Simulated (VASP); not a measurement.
These are PBE GGA, VASP's PBE PAW potentials (set 64) (plane waves; VASP 6.6.1) values and carry that method's errors.

The input files of a VASP run:

### INCAR
```
# general
SYSTEM   = NbAs
PREC     = Accurate
ENCUT    = 300   # plane-wave cut-off (eV)
LREAL    = .FALSE.   # projection in real space or not
LASPH    = .TRUE.

# electronic loop
EDIFF    = 1E-8   # SCF stop (eV)
NELM     = 100
ALGO     = Normal   # blocked Davidson
LMAXMIX  = 4   # l cut-off of mixed one-centre charges

# smearing
ISMEAR   = -1
SIGMA    = 0.136   # width (eV)

# functional
GGA      = PE

# ions
IBRION   = 8   # DFPT with symmetry
NSW      = 1
ISIF     = 2   # forces and stress, cell fixed

# output
LWAVE    = .FALSE.
LCHARG   = .FALSE.

# other
LEPSILON = .TRUE.
```

### POSCAR
```
NbAs
1
    3.2302790000     0.0000000000     0.0000000000
    0.0000000000     3.2302790000     0.0000000000
    0.0000000000     0.0000000000     3.2302790000
Nb As
1 1
Direct
  0.0000000000   0.0000000000   0.0000000000
  0.5000000000   0.5000000000   0.5000000000
```

### KPOINTS
```
Automatic mesh
0
Gamma
8 8 8
0 0 0
```

POTCAR, in this order: Nb_sv As (PBE.64 set). Program: vasp_std.

Output of the run:

File OUTCAR:
```
 ion  position               nearest neighbor table
   1  0.000  0.000  0.000-   2 2.80   2 2.80   2 2.80   2 2.80   2 2.80   2 2.80   2 2.80   2 2.80
  LATTYP: Found a simple cubic cell.
 ALAT       =     3.2302790000
 Subroutine PRICEL returns:
 Original cell was already a primitive cell.
 Subroutine GETGRP returns: Found 48 space group operations
The static configuration has the point symmetry O_h .
The dynamic configuration has the point symmetry O_h .
 Subroutine INISYM returns: Found 48 space group operations
 Subroutine IBZKPT returns following result:
 Found     35 irreducible k-points:

 Following reciprocal coordinates:
            Coordinates               Weight
  0.000000  0.000000  0.000000      1.000000
  0.125000  0.000000  0.000000      6.000000
  0.250000  0.000000  0.000000      6.000000
  0.375000  0.000000  0.000000      6.000000
  0.500000  0.000000  0.000000      3.000000
  0.125000  0.125000  0.000000     12.000000
  0.250000  0.125000  0.000000     24.000000
  0.375000  0.125000  0.000000     24.000000
  0.500000  0.125000  0.000000     12.000000
  0.250000  0.250000  0.000000     12.000000
  0.375000  0.250000  0.000000     24.000000
  0.500000  0.250000  0.000000     12.000000
  0.375000  0.375000  0.000000     12.000000
  0.500000  0.375000  0.000000     12.000000
  0.500000  0.500000  0.000000      3.000000
  0.125000  0.125000  0.125000      8.000000
  0.250000  0.125000  0.125000     24.000000
  0.375000  0.125000  0.125000     24.000000
  0.500000  0.125000  0.125000     12.000000
  0.250000  0.250000  0.125000     24.000000
  0.375000  0.250000  0.125000     48.000000
  0.500000  0.250000  0.125000     24.000000
  0.375000  0.375000  0.125000     24.000000
  0.500000  0.375000  0.125000     24.000000
  0.500000  0.500000  0.125000      6.000000
  0.250000  0.250000  0.250000      8.000000
  0.375000  0.250000  0.250000     24.000000
  0.500000  0.250000  0.250000     12.000000
  0.375000  0.375000  0.250000     24.000000
  0.500000  0.375000  0.250000     24.000000
  0.500000  0.500000  0.250000      6.000000
  0.375000  0.375000  0.375000      8.000000
  0.500000  0.375000  0.375000     12.000000
  0.500000  0.500000  0.375000      6.000000
  0.500000  0.500000  0.500000      1.000000
 Subroutine IBZKPT_HF returns following result:
   k-points           NKPTS =     35   k-points in BZ     NKDIM =     35   number of bands    NBANDS=     13
   number of dos      NEDOS =    301   number of ions     NIONS =      2
   total plane-waves  NPLWV =   5832
   dimension x,y,z NGX =    18 NGY =   18 NGZ =   18
   dimension x,y,z NGXF=    36 NGYF=   36 NGZF=   36
   ions per type =               1   1
   PREC   = accura    normal or accurate (medium, high low for compatibility)
   ISTART =      0    job   : 0-new  1-cont  2-samecut
   ICHARG =      2    charge: 1-file 2-atom 10-const
   ISPIN  =      1    spin polarized calculation?
   LNONCOLLINEAR =      F non collinear calculations
   LSORBIT =      F    spin-orbit coupling
   INIWAV =      1    electr: 0-lowe 1-rand  2-diag
   ENCUT  =  300.0 eV  22.05 Ry    4.70 a.u.   4.56  4.56  4.56*2*pi/ulx,y,z
   NELM   =    100;   NELMIN=  2; NELMDL= -5     # of ELM steps
   EDIFF  = 0.1E-07   stopping-criterion for ELM
   LREAL  =      F    real-space projection
   NLSPLINE    = F    spline interpolate recip. space projectors
   LMAXMIX     =    4 max onsite mixed and CHGCAR
   VOSKOWN=      0    Vosko Wilk Nusair interpolation
   EDIFFG = 0.1E-06   stopping-criterion for IOM
   NSW    =      1    number of steps for IOM
   NBLOCK =      1;   KBLOCK =      1    inner block; outer block
   IBRION =      8    ionic relax: 0-MD 1-quasi-New 2-CG
...
```

### OSZICAR
```
...
RMM:  18    -0.929392993365E+01    0.42227E-05   -0.14147E-02  3461   0.584E-04    0.926E-05
RMM:  19    -0.929393890452E+01   -0.89709E-05   -0.11307E-02  2397   0.427E-04    0.182E-04
RMM:  20    -0.929395393955E+01   -0.15035E-04   -0.86176E-03  4592   0.625E-04    0.235E-04
RMM:  21    -0.929398234849E+01   -0.28409E-04   -0.73757E-03  4684   0.596E-04    0.632E-04
RMM:  22    -0.929398246949E+01   -0.12100E-06   -0.59015E-03  2699   0.268E-04    0.676E-04
RMM:  23    -0.929398432197E+01   -0.18525E-05   -0.48360E-03  2614   0.252E-04    0.566E-04
RMM:  24    -0.929397943459E+01    0.48874E-05   -0.40168E-03  2505   0.218E-04    0.498E-04
RMM:  25    -0.929398239122E+01   -0.29566E-05   -0.33279E-03  1608   0.169E-04    0.460E-04
RMM:  26    -0.929397859377E+01    0.37974E-05   -0.27542E-03  2532   0.193E-04    0.400E-04
RMM:  27    -0.929398172965E+01   -0.31359E-05   -0.22862E-03  1199   0.126E-04    0.388E-04
RMM:  28    -0.929397933740E+01    0.23923E-05   -0.19332E-03  2257   0.151E-04    0.304E-04
RMM:  29    -0.929397985436E+01   -0.51696E-06   -0.15910E-03  2073   0.133E-04    0.227E-04
RMM:  30    -0.929397761999E+01    0.22344E-05   -0.13425E-03  1971   0.126E-04    0.155E-04
RMM:  31    -0.929397516554E+01    0.24545E-05   -0.11069E-03  2604   0.158E-04    0.464E-05
RMM:  32    -0.929397347158E+01    0.16940E-05   -0.94383E-04  1499   0.101E-04    0.714E-06
 Linear response to external field, progress :
  Direction:   3
       N       E                     dE             d eps       ncg     rms          rms(c)
RMM:   1    -0.252399419797E+01   -0.25240E+01   -0.12464E+01  4210   0.905E+00
RMM:   2    -0.902995446496E+01   -0.65060E+01    0.11351E+00  3362   0.307E+00    0.155E+00
RMM:   3    -0.920034838151E+01   -0.17039E+00   -0.10487E-01  3477   0.211E+00    0.879E-01
RMM:   4    -0.926460115310E+01   -0.64253E-01   -0.37379E-03  3458   0.181E+00    0.177E-01
RMM:   5    -0.928696596896E+01   -0.22365E-01   -0.32644E-02  4151   0.628E-01    0.799E-02
RMM:   6    -0.929135675497E+01   -0.43908E-02   -0.33660E-03  4108   0.253E-01    0.525E-02
RMM:   7    -0.929326166991E+01   -0.19049E-02   -0.54569E-04  4084   0.118E-01    0.635E-03
RMM:   8    -0.929344863882E+01   -0.18697E-03   -0.10503E-03  4312   0.543E-02    0.701E-03
RMM:   9    -0.929367346137E+01   -0.22482E-03   -0.22584E-03  4296   0.250E-02    0.369E-03
RMM:  10    -0.929374746279E+01   -0.74001E-04   -0.24327E-02  4564   0.129E-02    0.240E-03
RMM:  11    -0.929385697726E+01   -0.10951E-03   -0.22868E-02  4014   0.785E-03    0.824E-04
RMM:  12    -0.929389770960E+01   -0.40732E-04   -0.15311E-02  4415   0.467E-03    0.339E-04
RMM:  13    -0.929390844364E+01   -0.10734E-04   -0.95057E-03  4522   0.275E-03    0.293E-04
RMM:  14    -0.929396236907E+01   -0.53925E-04   -0.76497E-03  4326   0.167E-03    0.419E-04
RMM:  15    -0.929391270572E+01    0.49663E-04   -0.49739E-03  3772   0.123E-03    0.733E-04
RMM:  16    -0.929394457279E+01   -0.31867E-04   -0.42835E-03  3551   0.821E-04    0.676E-04
RMM:  17    -0.929393092929E+01    0.13643E-04   -0.34131E-03  2827   0.579E-04    0.679E-04
RMM:  18    -0.929390575080E+01    0.25178E-04   -0.23345E-03  4903   0.106E-03    0.154E-03
RMM:  19    -0.929397510969E+01   -0.69359E-04   -0.18886E-03  5225   0.170E-03    0.636E-05
RMM:  20    -0.929398114516E+01   -0.60355E-05   -0.13166E-03  3459   0.363E-04    0.410E-05
RMM:  21    -0.929396757232E+01    0.13573E-04   -0.10565E-03  3137   0.304E-04    0.186E-04
RMM:  22    -0.929397717126E+01   -0.95989E-05   -0.80178E-04  2154   0.195E-04    0.131E-04
RMM:  23    -0.929397553929E+01    0.16320E-05   -0.60161E-04  2771   0.191E-04    0.825E-05
RMM:  24    -0.929397832988E+01   -0.27906E-05   -0.47568E-04  1385   0.125E-04    0.998E-05
RMM:  25    -0.929397714564E+01    0.11842E-05   -0.34678E-04  1590   0.119E-04    0.836E-05
RMM:  26    -0.929398126449E+01   -0.41189E-05   -0.27072E-04  2645   0.136E-04    0.447E-05
RMM:  27    -0.929398082747E+01    0.43703E-06   -0.20720E-04  1511   0.992E-05    0.367E-05
RMM:  28    -0.929398255134E+01   -0.17239E-05   -0.16068E-04  1500   0.949E-05    0.295E-05
RMM:  29    -0.929398259197E+01   -0.40632E-07   -0.12382E-04  1699   0.943E-05    0.184E-05
RMM:  30    -0.929398348304E+01   -0.89108E-06   -0.96447E-05  1178   0.810E-05    0.168E-05
RMM:  31    -0.929398338346E+01    0.99582E-07   -0.73931E-05  1340   0.807E-05    0.112E-05
RMM:  32    -0.929398444959E+01   -0.10661E-05   -0.57766E-05  1641   0.831E-05    0.126E-06
 Linear response DOF=           2
 Linear response progress:
  Degree of freedom:   1/  2
       N       E                     dE             d eps       ncg     rms          rms(c)
RMM:   1    -0.564189617664E+00   -0.56419E+00    0.62477E+00  2159   0.275E+01
RMM:   2    -0.478381204233E+00    0.85808E-01   -0.47310E-01  2947   0.535E+00    0.183E-01
RMM:   3    -0.477498781821E+00    0.88242E-03   -0.34721E-02  3408   0.138E+00    0.872E-02
RMM:   4    -0.478570026681E+00   -0.10712E-02   -0.12352E-02  4381   0.529E-01    0.519E-02
RMM:   5    -0.478767569918E+00   -0.19754E-03   -0.93378E-04  4184   0.153E-01    0.316E-02
RMM:   6    -0.478662238716E+00    0.10533E-03   -0.37888E-04  4081   0.955E-02    0.689E-03
RMM:   7    -0.478609954489E+00    0.52284E-04   -0.11966E-04  4377   0.408E-02    0.372E-03
RMM:   8    -0.478523299630E+00    0.86655E-04   -0.61302E-05  4247   0.265E-02    0.211E-03
RMM:   9    -0.478538821481E+00   -0.15522E-04   -0.34279E-05  4328   0.158E-02    0.653E-04
RMM:  10    -0.478545823822E+00   -0.70023E-05   -0.15642E-05  4654   0.961E-03    0.212E-04
RMM:  11    -0.478550480954E+00   -0.46571E-05   -0.12567E-05  4524   0.646E-03    0.295E-04
RMM:  12    -0.478550722141E+00   -0.24119E-06   -0.67233E-06  4502   0.477E-03    0.115E-04
RMM:  13    -0.478550298069E+00    0.42407E-06   -0.45442E-06  4781   0.361E-03    0.154E-04
RMM:  14    -0.478551415337E+00   -0.11173E-05   -0.20676E-06  4428   0.290E-03    0.141E-04
RMM:  15    -0.478552022562E+00   -0.60723E-06   -0.21245E-06  4579   0.236E-03    0.137E-04
 Linear response progress:
  Degree of freedom:   2/  2
       N       E                     dE             d eps       ncg     rms          rms(c)
RMM:   1    -0.428664308537E-01   -0.42866E-01    0.48782E-03  4457   0.106E+00
RMM:   2    -0.404633133102E-01    0.24031E-02   -0.49101E-03  3503   0.345E-01    0.735E-02
RMM:   3    -0.407329080148E-01   -0.26959E-03   -0.98192E-04  3625   0.134E-01    0.415E-02
RMM:   4    -0.410650033936E-01   -0.33210E-03   -0.24322E-04  3385   0.874E-02    0.898E-03
RMM:   5    -0.410682738274E-01   -0.32704E-05   -0.70839E-05  3901   0.362E-02    0.339E-03
RMM:   6    -0.410904950652E-01   -0.22221E-04   -0.14146E-05  4064   0.139E-02    0.172E-03
RMM:   7    -0.410909176688E-01   -0.42260E-06   -0.37506E-06  4029   0.600E-03    0.279E-04
RMM:   8    -0.410929019105E-01   -0.19842E-05   -0.10202E-06  4078   0.290E-03    0.136E-04
RMM:   9    -0.410932906530E-01   -0.38874E-06   -0.39605E-07  4240   0.131E-03    0.446E-05
RMM:  10    -0.410933320307E-01   -0.41378E-07   -0.75090E-08  4241   0.652E-04    0.247E-05
RMM:  11    -0.410930758456E-01    0.25619E-06   -0.94683E-07  4236   0.322E-04    0.236E-05
RMM:  12    -0.410930975184E-01   -0.21673E-07   -0.56344E-07  3861   0.191E-04    0.675E-06
RMM:  13    -0.410930834049E-01    0.14114E-07   -0.34874E-07  4069   0.103E-04    0.940E-06
RMM:  14    -0.410930859221E-01   -0.25173E-08   -0.27540E-07  4491   0.571E-05    0.848E-06
RMM:  15    -0.410930882176E-01   -0.22954E-08   -0.16706E-07  3977   0.319E-05    0.105E-05
RMM:  16    -0.410930851014E-01    0.31162E-08   -0.12967E-07  3610   0.278E-05    0.168E-06
RMM:  17    -0.410930815781E-01    0.35234E-08   -0.98065E-08  3626   0.168E-05    0.254E-06
 Linear response finished
```

**OUTCAR**
```
------------------------ aborting loop because EDIFF is reached ----------------------------------------

 HEAD OF MICROSCOPIC STATIC DIELECTRIC TENSOR (INDEPENDENT PARTICLE, excluding Hartree and local field effects)
 ------------------------------------------------------
         100.455577    -0.000000     0.000000
           0.000000   100.455577     0.000000
           0.000000    -0.000000   100.455577
 ------------------------------------------------------

 MACROSCOPIC STATIC DIELECTRIC TENSOR (including local field effects in DFT)
 ------------------------------------------------------
         100.060732     0.000000     0.000000
          -0.000000   100.060732     0.000000
          -0.000000    -0.000000   100.060732
 ------------------------------------------------------

 PIEZOELECTRIC TENSOR (including local field effects)  for field in x, y, z        (e  Angst)
          XX          YY          ZZ          XY          YZ          ZX
  --------------------------------------------------------------------------------
  x     0.00000     0.00000     0.00000     0.00000     0.00000     0.00000
  y     0.00000     0.00000     0.00000     0.00000     0.00000     0.00000
  z     0.00000     0.00000     0.00000     0.00000     0.00000     0.00000

 PIEZOELECTRIC TENSOR (including local field effects)  for field in x, y, z        (C/m^2)
          XX          YY          ZZ          XY          YZ          ZX
  --------------------------------------------------------------------------------
  x     0.00000     0.00000     0.00000     0.00000     0.00000     0.00000
  y     0.00000     0.00000     0.00000     0.00000     0.00000     0.00000
  z     0.00000     0.00000     0.00000     0.00000     0.00000     0.00000

 BORN EFFECTIVE CHARGES (including local field effects) (in |e|, cummulative output)
 ---------------------------------------------------------------------------------
 ion    1
    1     1.41793     0.00000     0.00000
    2     0.00000     1.41793     0.00000
    3     0.00000    -0.00000     1.41793
 ion    2
    1    -1.41793    -0.00000    -0.00000
    2    -0.00000    -1.41793    -0.00000
    3    -0.00000     0.00000    -1.41793

   1 f  =    4.777030 THz    30.014967 2PiTHz  159.344581 cm-1    19.756201 meV
             X         Y         Z           dx          dy          dz
      0.000000  0.000000  0.000000     0.000000   -0.669160   -0.000000
      1.615139  1.615139  1.615139     0.000000    0.743118    0.000000

   2 f  =    4.777030 THz    30.014967 2PiTHz  159.344581 cm-1    19.756201 meV
             X         Y         Z           dx          dy          dz
      0.000000  0.000000  0.000000     0.000000    0.000000   -0.669160
      1.615139  1.615139  1.615139    -0.000000    0.000000    0.743118

   3 f  =    4.777030 THz    30.014967 2PiTHz  159.344581 cm-1    19.756201 meV
             X         Y         Z           dx          dy          dz
      0.000000  0.000000  0.000000     0.669160    0.000000    0.000000
      1.615139  1.615139  1.615139    -0.743118    0.000000    0.000000

   4 f/i=    0.006557 THz     0.041197 2PiTHz    0.218706 cm-1     0.027116 meV
             X         Y         Z           dx          dy          dz
      0.000000  0.000000  0.000000     0.000000   -0.743118   -0.000000
      1.615139  1.615139  1.615139     0.000000   -0.669160    0.000000

   5 f/i=    0.006557 THz     0.041197 2PiTHz    0.218706 cm-1     0.027116 meV
             X         Y         Z           dx          dy          dz
      0.000000  0.000000  0.000000    -0.000000   -0.000000    0.743118
      1.615139  1.615139  1.615139     0.000000    0.000000    0.669160

   6 f/i=    0.006557 THz     0.041197 2PiTHz    0.218706 cm-1     0.027116 meV
             X         Y         Z           dx          dy          dz
      0.000000  0.000000  0.000000    -0.743118   -0.000000   -0.000000
      1.615139  1.615139  1.615139    -0.669160   -0.000000    0.000000

 MACROSCOPIC STATIC DIELECTRIC TENSOR IONIC CONTRIBUTION
 ------------------------------------------------------
           2.786231    -0.000000     0.000000
          -0.000000     2.786231     0.000000
           0.000000     0.000000     2.786231
 ------------------------------------------------------

 ELASTIC MODULI CONTR FROM IONIC RELAXATION (kBar)
 Direction    XX          YY          ZZ          XY          YZ          ZX
 --------------------------------------------------------------------------------
 XX           0.0000      0.0000      0.0000      0.0000      0.0000      0.0000
 YY           0.0000      0.0000      0.0000      0.0000      0.0000      0.0000
 ZZ           0.0000      0.0000      0.0000      0.0000      0.0000      0.0000
 XY           0.0000      0.0000      0.0000      0.0000      0.0000      0.0000
 YZ           0.0000      0.0000      0.0000      0.0000      0.0000      0.0000
 ZX           0.0000      0.0000      0.0000      0.0000      0.0000      0.0000
 --------------------------------------------------------------------------------

 PIEZOELECTRIC TENSOR IONIC CONTR  for field in x, y, z        (C/m^2)
          XX          YY          ZZ          XY          YZ          ZX
  --------------------------------------------------------------------------------
  x     0.00000     0.00000     0.00000     0.00000     0.00000     0.00000
  y     0.00000     0.00000     0.00000     0.00000     0.00000     0.00000
  z     0.00000     0.00000     0.00000     0.00000     0.00000     0.00000
```
(Selected blocks of OUTCAR.)

At this cut-off the stress carries a Pulay error, which pulls relaxed volumes low. This cell is a metal in the run (no gap), so its static dielectric constant is not finite: the printed dielectric tensors, their ionic part and the Born charges are artefacts of applying LEPSILON to a metal and are not material properties.

The structure was generated: NbAs was put into an ordered model structure, which need not be its known phase. The cell was not relaxed at this level. The run is one of a series of settings (EDIFF = 1E-8, IBRION = 8, LEPSILON = .TRUE., NSW = 1 against the base run), some of them coarse on purpose.
